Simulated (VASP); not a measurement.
Computed with PBE GGA, VASP's PBE PAW potentials (set 64) (plane waves; VASP 6.6.1).

VASP ran on this input.

**INCAR**
```
! general
SYSTEM =Ni
PREC   =Accurate
ENCUT  =400
LREAL  =F
LASPH  =T

! electronic loop
EDIFF  =1E-6
NELM   =100
ALGO   =Normal
LMAXMIX=4

! smearing
ISMEAR =1
SIGMA  =0.1

! functional
GGA    =PE

! spin
ISPIN  =2
MAGMOM =0.8

! ions
ISIF   =2

! output
LWAVE  =F
LCHARG =F
LORBIT =10
```

File KPOINTS:
```
K-points
0
G
16 16 16
0 0 0
```

File POSCAR:
```
Ni
1
    0.0000000000     1.7414450000     1.7102100000
    1.7413430000     0.0000000000     1.7102100000
    1.7413430000     1.7414450000     0.0000000000
Ni
1
Direct
  0.0000000000   0.0000000000   0.0000000000
```

POTCAR, in this order: Ni (PBE.64 set). Program: vasp_std.

The resulting files:

### OSZICAR
```
       N       E                     dE             d eps       ncg     rms          rms(c)
DAV:   1     0.180321324824E+02    0.18032E+02   -0.41032E+03 23356   0.118E+03
DAV:   2    -0.616388183957E+01   -0.24196E+02   -0.23220E+02 22578   0.149E+02
DAV:   3    -0.647256451937E+01   -0.30868E+00   -0.30778E+00 24913   0.219E+01
DAV:   4    -0.647533056451E+01   -0.27660E-02   -0.27657E-02 24744   0.183E+00
DAV:   5    -0.647539995352E+01   -0.69389E-04   -0.69389E-04 25387   0.248E-01    0.103E+01
DAV:   6    -0.575330533337E+01    0.72209E+00   -0.15499E+01 23577   0.651E+01    0.562E+00
DAV:   7    -0.547493119743E+01    0.27837E+00   -0.24116E+00 23646   0.242E+01    0.207E+00
DAV:   8    -0.545806967626E+01    0.16862E-01   -0.19968E-02 32614   0.166E+00    0.974E-01
DAV:   9    -0.545586168446E+01    0.22080E-02   -0.14526E-03 32752   0.373E-01    0.253E-01
DAV:  10    -0.545536572578E+01    0.49596E-03   -0.51831E-04 31515   0.199E-01    0.282E-02
DAV:  11    -0.545536550283E+01    0.22296E-06   -0.19759E-05 28157   0.460E-02    0.302E-02
DAV:  12    -0.545536578714E+01   -0.28431E-06   -0.75678E-07 12581   0.120E-02
   1 F= -.54553658E+01 E0= -.54554328E+01  d E =0.201038E-03  mag=     0.5860
```

OUTCAR:
```
------------------------ aborting loop because EDIFF is reached ----------------------------------------
  FORCE on cell =-STRESS in cart. coord.  units (eV):
  Direction    XX          YY          ZZ          XY          YZ          ZX
  --------------------------------------------------------------------------------------
  Total        0.5800591      0.5794748      0.7261208      0.0000000      0.0000000     -0.0000000
  in kB       89.6002743     89.5100119    112.1620530      0.0000000      0.0000000     -0.0000000
  external PRESSURE =      97.0907797 kB  Pullay stress =       0.0000000 kB
  volume of cell :       10.37
      direct lattice vectors                 reciprocal lattice vectors
     0.000000000  1.741445000  1.710210000    -0.287134700  0.287117882  0.292361757
     1.741343000  0.000000000  1.710210000     0.287134700 -0.287117882  0.292361757
     1.741343000  1.741445000  0.000000000     0.287134700  0.287117882 -0.292361757
 POSITION                                       TOTAL-FORCE (eV/Angst)
 -----------------------------------------------------------------------------------
      0.00000      0.00000      0.00000         0.000000      0.000000      0.000000
 -----------------------------------------------------------------------------------
    total drift:                                0.000000     -0.000000      0.000000
  FREE ENERGIE OF THE ION-ELECTRON SYSTEM (eV)
  ---------------------------------------------------
  free  energy   TOTEN  =        -5.4553657871 eV

  energy  without entropy=       -5.4555668248  energy(sigma->0) =       -5.45543280

 total charge

# of ion       s       p       d       tot
------------------------------------------
    1        0.518   0.541   8.337   9.397

 magnetization (x)

# of ion       s       p       d       tot
------------------------------------------
    1       -0.007  -0.025   0.625   0.593
```
(Selected blocks of OUTCAR.)

The compound is Ni in the fcc structure. The cell was not relaxed at this level, and the lattice is strained away from cubic.
